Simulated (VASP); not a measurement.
Given:

```yaml
crystal:
  lattice:
    - [0.00000, 2.32337, 2.35067]
    - [2.34539, 0.00000, 2.35067]
    - [2.34539, 2.32337, 0.00000]
  atoms:
    - { symbol: Li, position: [0.25000, 0.25000, 0.25000] }
    - { symbol: Li, position: [0.75000, 0.75000, 0.75000] }
    - { symbol: O, position: [0.99260, 0.00740, 0.00740] }
```

Level of theory: PBE GGA, VASP's PBE PAW potentials (set 64) (plane waves; VASP 6.6.1). Numerical set-up: 520 eV cut-off, 7×7×7 Γ-centred mesh, Gaussian smearing of 0.050 eV, potentials Li_sv O.

Question: Which forces act on the atoms, in eV/Å?

Answer: 
| atom | Fx | Fy | Fz |
|---|---|---|---|
| Li1 | 0.077 | 0.000 | 0.000 |
| Li2 | 0.077 | 0.000 | 0.000 |
| O3 | -0.154 | 0.000 | 0.000 |

Question: Give the stress tensor in GPa (positive for a compressed cell).

Answer: 
```
-3.02   0.00   0.00
 0.00  -1.32   0.00
 0.00   0.00  -3.39
```
The pressure is its mean diagonal, -2.57 GPa.

The compound is Li2O in the antifluorite structure. The cell was not relaxed at this level, atoms are displaced from their ideal sites.
